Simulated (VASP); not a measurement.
OSZICAR of a VASP run on K$_{3}$Sb (space group Fm-3m):

### OSZICAR
```
       N       E                     dE             d eps       ncg     rms          rms(c)
DAV:   1     0.213499621532E+03    0.21350E+03   -0.12248E+04   640   0.112E+03
DAV:   2     0.862558056392E+01   -0.20487E+03   -0.19844E+03   712   0.343E+02
DAV:   3    -0.957474811586E+01   -0.18200E+02   -0.18110E+02   904   0.843E+01
DAV:   4    -0.105002339281E+02   -0.92549E+00   -0.91961E+00  1008   0.179E+01
DAV:   5    -0.105433793815E+02   -0.43145E-01   -0.43135E-01   960   0.313E+00    0.619E+00
DAV:   6    -0.971015016178E+01    0.83323E+00   -0.14711E+00   720   0.488E+00    0.508E+00
DAV:   7    -0.958231892899E+01    0.12783E+00   -0.72844E-01   808   0.321E+00    0.346E+00
DAV:   8    -0.958571510852E+01   -0.33962E-02   -0.11523E-01   896   0.140E+00    0.165E+00
DAV:   9    -0.958547058040E+01    0.24453E-03   -0.88558E-03   760   0.567E-01    0.235E-01
DAV:  10    -0.958500823176E+01    0.46235E-03   -0.49411E-03   752   0.250E-01    0.117E-01
DAV:  11    -0.958506827906E+01   -0.60047E-04   -0.62422E-04   904   0.128E-01    0.456E-02
DAV:  12    -0.958507731242E+01   -0.90334E-05   -0.48619E-05   984   0.367E-02    0.159E-02
DAV:  13    -0.958507710065E+01    0.21177E-06   -0.36518E-06   744   0.113E-02
   1 F= -.95850771E+01 E0= -.95850771E+01  d E =-.290615E-17  mag=    -0.0000     0.0000    -0.0000
       N       E                     dE             ncg
       N       E                     dE             ncg
       N       E                     dE             ncg
       N       E                     dE             ncg
       N       E                     dE             ncg
       N       E                     dE             ncg
```

### Question
Which electronic solver shows in the log?

### Answer
It is blocked Davidson (ALGO = Normal, or the opening steps of other solvers). The INCAR had ALGO = Normal.

### Question
How was spin treated?

### Answer
With non-collinear spinors: mag has three components.

### Question
Can the final energy be trusted as converged?

### Answer
The calculation finished and met its thresholds. It stopped with EDIFF = 1E-6, NELM = 100 (PBEsol GGA with spin-orbit coupling, plane waves, VASP's PBE PAW potentials (set 64)).

The structure comes from a computed database's K3Sb entry (Fm-3m); how it stands against other phases isn't given here. It was relaxed first.
